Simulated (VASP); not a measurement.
OSZICAR of a VASP run on C64N:

File OSZICAR:
```
...
RMM:   3    -0.595927758125E+03   -0.42614E-03   -0.10661E-02   658   0.263E-01    0.168E-01
RMM:   4    -0.595927635573E+03    0.12255E-03   -0.20686E-03   653   0.108E-01    0.832E-02
RMM:   5    -0.595927675950E+03   -0.40377E-04   -0.53223E-04   661   0.548E-02    0.418E-02
RMM:   6    -0.595927672012E+03    0.39385E-05   -0.15175E-04   654   0.266E-02    0.195E-02
RMM:   7    -0.595927672279E+03   -0.26718E-06   -0.32594E-05   459   0.125E-02
  24 F= -.59592767E+03 E0= -.59592766E+03  d E =-.103157E+00  mag=     1.0000
       N       E                     dE             d eps       ncg     rms          rms(c)
DAV:   1    -0.595958343325E+03   -0.30671E-01   -0.21706E+00   704   0.410E+00    0.331E-01
RMM:   2    -0.595960032319E+03   -0.16890E-02   -0.31155E-02   652   0.485E-01    0.201E-01
RMM:   3    -0.595960128809E+03   -0.96490E-04   -0.49025E-03   657   0.174E-01    0.123E-01
RMM:   4    -0.595960063841E+03    0.64968E-04   -0.12088E-03   652   0.790E-02    0.425E-02
RMM:   5    -0.595960079607E+03   -0.15766E-04   -0.25527E-04   682   0.342E-02    0.237E-02
RMM:   6    -0.595960081891E+03   -0.22837E-05   -0.43205E-05   485   0.148E-02
  25 F= -.59596008E+03 E0= -.59596007E+03  d E =-.324096E-01  mag=     1.0000
       N       E                     dE             d eps       ncg     rms          rms(c)
DAV:   1    -0.595965051826E+03   -0.49722E-02   -0.76383E-01   728   0.243E+00    0.198E-01
RMM:   2    -0.595965644343E+03   -0.59252E-03   -0.10958E-02   652   0.288E-01    0.120E-01
RMM:   3    -0.595965679315E+03   -0.34973E-04   -0.17322E-03   657   0.104E-01    0.732E-02
RMM:   4    -0.595965657299E+03    0.22017E-04   -0.42860E-04   652   0.470E-02    0.257E-02
RMM:   5    -0.595965662782E+03   -0.54833E-05   -0.90623E-05   552   0.204E-02
  26 F= -.59596566E+03 E0= -.59596566E+03  d E =-.379905E-01  mag=     1.0000
       N       E                     dE             d eps       ncg     rms          rms(c)
DAV:   1    -0.595977942926E+03   -0.12286E-01   -0.18284E+00   696   0.358E+00    0.291E-01
RMM:   2    -0.595979741031E+03   -0.17981E-02   -0.28418E-02   652   0.441E-01    0.174E-01
RMM:   3    -0.595979733797E+03    0.72340E-05   -0.47505E-03   653   0.166E-01    0.831E-02
RMM:   4    -0.595979781418E+03   -0.47622E-04   -0.11421E-03   667   0.688E-02    0.438E-02
RMM:   5    -0.595979799330E+03   -0.17912E-04   -0.16392E-04   638   0.300E-02    0.245E-02
RMM:   6    -0.595979799253E+03    0.76545E-07   -0.42126E-05   471   0.139E-02
  27 F= -.59597980E+03 E0= -.59597980E+03  d E =-.141365E-01  mag=     1.0000
       N       E                     dE             d eps       ncg     rms          rms(c)
DAV:   1    -0.595979933992E+03   -0.13466E-03   -0.22050E-02   760   0.393E-01    0.329E-02
RMM:   2    -0.595979957783E+03   -0.23791E-04   -0.36245E-04   652   0.500E-02    0.204E-02
RMM:   3    -0.595979958319E+03   -0.53598E-06   -0.62132E-05   498   0.186E-02    0.115E-02
RMM:   4    -0.595979958697E+03   -0.37812E-06   -0.12700E-05   401   0.781E-03
  28 F= -.59597996E+03 E0= -.59597995E+03  d E =-.142959E-01  mag=     1.0000
       N       E                     dE             d eps       ncg     rms          rms(c)
DAV:   1    -0.595986168998E+03   -0.62107E-02   -0.98934E-01   680   0.264E+00    0.267E-01
RMM:   2    -0.595986711216E+03   -0.54222E-03   -0.14803E-02   652   0.320E-01    0.152E-01
RMM:   3    -0.595986840135E+03   -0.12892E-03   -0.22631E-03   657   0.117E-01    0.845E-02
RMM:   4    -0.595986814364E+03    0.25772E-04   -0.52351E-04   656   0.491E-02    0.462E-02
RMM:   5    -0.595986815076E+03   -0.71279E-06   -0.12480E-04   623   0.258E-02    0.148E-02
RMM:   6    -0.595986816947E+03   -0.18708E-05   -0.30915E-05   450   0.120E-02
  29 F= -.59598682E+03 E0= -.59598681E+03  d E =-.685825E-02  mag=     1.0000
       N       E                     dE             d eps       ncg     rms          rms(c)
DAV:   1    -0.595986850095E+03   -0.35019E-04   -0.54755E-03   760   0.196E-01    0.217E-02
RMM:   2    -0.595986854480E+03   -0.43842E-05   -0.90950E-05   577   0.253E-02    0.124E-02
RMM:   3    -0.595986855447E+03   -0.96721E-06   -0.13787E-05   397   0.918E-03    0.716E-03
RMM:   4    -0.595986855362E+03    0.85116E-07   -0.29729E-06   377   0.361E-03
  30 F= -.59598686E+03 E0= -.59598685E+03  d E =-.689666E-02  mag=     1.0000
       N       E                     dE             d eps       ncg     rms          rms(c)
DAV:   1    -0.595989906355E+03   -0.30509E-02   -0.52602E-01   674   0.188E+00    0.156E-01
RMM:   2    -0.595990311227E+03   -0.40487E-03   -0.75705E-03   652   0.232E-01    0.918E-02
RMM:   3    -0.595990324081E+03   -0.12854E-04   -0.12700E-03   658   0.848E-02    0.448E-02
RMM:   4    -0.595990331630E+03   -0.75486E-05   -0.23113E-04   658   0.353E-02    0.278E-02
RMM:   5    -0.595990334159E+03   -0.25293E-05   -0.49168E-05   493   0.163E-02
  31 F= -.59599033E+03 E0= -.59599033E+03  d E =-.347880E-02  mag=     1.0000
       N       E                     dE             d eps       ncg     rms          rms(c)
DAV:   1    -0.595990403925E+03   -0.72295E-04   -0.15716E-02   752   0.324E-01    0.283E-02
RMM:   2    -0.595990419874E+03   -0.15949E-04   -0.24027E-04   652   0.414E-02    0.174E-02
RMM:   3    -0.595990420828E+03   -0.95363E-06   -0.41210E-05   455   0.154E-02    0.776E-03
RMM:   4    -0.595990421403E+03   -0.57472E-06   -0.79918E-06   392   0.609E-03
  32 F= -.59599042E+03 E0= -.59599042E+03  d E =-.356604E-02  mag=     1.0000
       N       E                     dE             d eps       ncg     rms          rms(c)
DAV:   1    -0.595991479609E+03   -0.10588E-02   -0.12944E-01   674   0.936E-01    0.722E-02
RMM:   2    -0.595991579893E+03   -0.10028E-03   -0.17687E-03   652   0.115E-01    0.447E-02
RMM:   3    -0.595991586518E+03   -0.66251E-05   -0.28289E-04   659   0.409E-02    0.260E-02
RMM:   4    -0.595991584839E+03    0.16785E-05   -0.63198E-05   559   0.185E-02
  33 F= -.59599158E+03 E0= -.59599158E+03  d E =-.116344E-02  mag=     1.0000
       N       E                     dE             d eps       ncg     rms          rms(c)
DAV:   1    -0.595991705316E+03   -0.11880E-03   -0.29928E-02   728   0.450E-01    0.363E-02
RMM:   2    -0.595991732975E+03   -0.27659E-04   -0.42822E-04   652   0.566E-02    0.230E-02
RMM:   3    -0.595991735244E+03   -0.22691E-05   -0.66837E-05   528   0.201E-02    0.138E-02
RMM:   4    -0.595991735185E+03    0.58819E-07   -0.15938E-05   403   0.890E-03
  34 F= -.59599174E+03 E0= -.59599173E+03  d E =-.131378E-02  mag=     1.0000
       N       E                     dE             d eps       ncg     rms          rms(c)
DAV:   1    -0.595992225310E+03   -0.49007E-03   -0.61424E-02   674   0.612E-01    0.482E-02
RMM:   2    -0.595992257865E+03   -0.32555E-04   -0.65178E-04   652   0.672E-02    0.292E-02
RMM:   3    -0.595992257887E+03   -0.21448E-07   -0.12695E-04   599   0.250E-02    0.131E-02
RMM:   4    -0.595992259100E+03   -0.12137E-05   -0.21005E-05   413   0.105E-02
  35 F= -.59599226E+03 E0= -.59599226E+03  d E =-.523915E-03  mag=     1.0000
       N       E                     dE             d eps       ncg     rms          rms(c)
DAV:   1    -0.595992412837E+03   -0.15495E-03   -0.62932E-02   706   0.619E-01    0.492E-02
RMM:   2    -0.595992447032E+03   -0.34195E-04   -0.67431E-04   652   0.685E-02    0.301E-02
RMM:   3    -0.595992447515E+03   -0.48264E-06   -0.13129E-04   599   0.253E-02    0.140E-02
RMM:   4    -0.595992448769E+03   -0.12540E-05   -0.22166E-05   414   0.107E-02
  36 F= -.59599245E+03 E0= -.59599245E+03  d E =-.713583E-03  mag=     1.0000
       N       E                     dE             d eps       ncg     rms          rms(c)
DAV:   1    -0.595992748485E+03   -0.30097E-03   -0.91425E-02   674   0.728E-01    0.592E-02
RMM:   2    -0.595992800740E+03   -0.52255E-04   -0.10447E-03   652   0.835E-02    0.358E-02
RMM:   3    -0.595992801721E+03   -0.98136E-06   -0.19831E-04   639   0.312E-02    0.155E-02
RMM:   4    -0.595992804773E+03   -0.30515E-05   -0.31214E-05   439   0.129E-02
  37 F= -.59599280E+03 E0= -.59599280E+03  d E =-.356004E-03  mag=     1.0000
       N       E                     dE             d eps       ncg     rms          rms(c)
DAV:   1    -0.595992817636E+03   -0.15915E-04   -0.50042E-03   744   0.170E-01    0.157E-02
RMM:   2    -0.595992821241E+03   -0.36047E-05   -0.61959E-05   495   0.204E-02    0.986E-03
RMM:   3    -0.595992821656E+03   -0.41566E-06   -0.11633E-05   400   0.728E-03    0.505E-03
RMM:   4    -0.595992821806E+03   -0.14986E-06   -0.15728E-06   324   0.299E-03
  38 F= -.59599282E+03 E0= -.59599282E+03  d E =-.373038E-03  mag=     1.0000
       N       E                     dE             d eps       ncg     rms          rms(c)
DAV:   1    -0.595992917263E+03   -0.95607E-04   -0.32302E-02   677   0.450E-01    0.368E-02
RMM:   2    -0.595992937123E+03   -0.19859E-04   -0.40080E-04   652   0.529E-02    0.227E-02
RMM:   3    -0.595992937688E+03   -0.56549E-06   -0.72787E-05   510   0.192E-02    0.118E-02
RMM:   4    -0.595992937505E+03    0.18326E-06   -0.11869E-05   400   0.821E-03
  39 F= -.59599294E+03 E0= -.59599293E+03  d E =-.115699E-03  mag=     1.0000
       N       E                     dE             d eps       ncg     rms          rms(c)
DAV:   1    -0.595992938246E+03   -0.55777E-06   -0.21326E-04   744   0.368E-02    0.362E-03
RMM:   2    -0.595992938248E+03   -0.22937E-08   -0.26207E-06   356   0.414E-03    0.200E-03
RMM:   3    -0.595992938175E+03    0.72721E-07   -0.20011E-07   137   0.154E-03    0.987E-04
RMM:   4    -0.595992938162E+03    0.13888E-07   -0.27758E-08    88   0.141E-03
  40 F= -.59599294E+03 E0= -.59599294E+03  d E =-.116355E-03  mag=     1.0000
```

Which electronic solver shows in the log?

Both blocked Davidson and RMM-DIIS show: each ionic step opens with a Davidson iteration (DAV) and goes on with RMM-DIIS (RMM). The INCAR had ALGO = Fast.

How was spin treated?

Collinear spin (ISPIN = 2): the summary line carries one mag value, 1.00 μB in the cell.

Can the final energy be trusted as converged?

Self-consistency was reached. It stopped with EDIFF = 1E-5, NELM = 100, NSW = 60 and EDIFFG = -0.03 after 40 ionic steps (PBE GGA, plane waves, VASP's PBE PAW potentials (set 64)).  The cell is charged, with a uniform compensating background. The supercell is sampled at Γ alone, which is coarse: total energies, pressure and levels can be off, energies of defects by several tenths of an eV.

The cell is a supercell with a defect, built from C (diamond): N_i, charge +2. The total moment is imposed (NUPDOWN), so this need not be the lowest spin state.
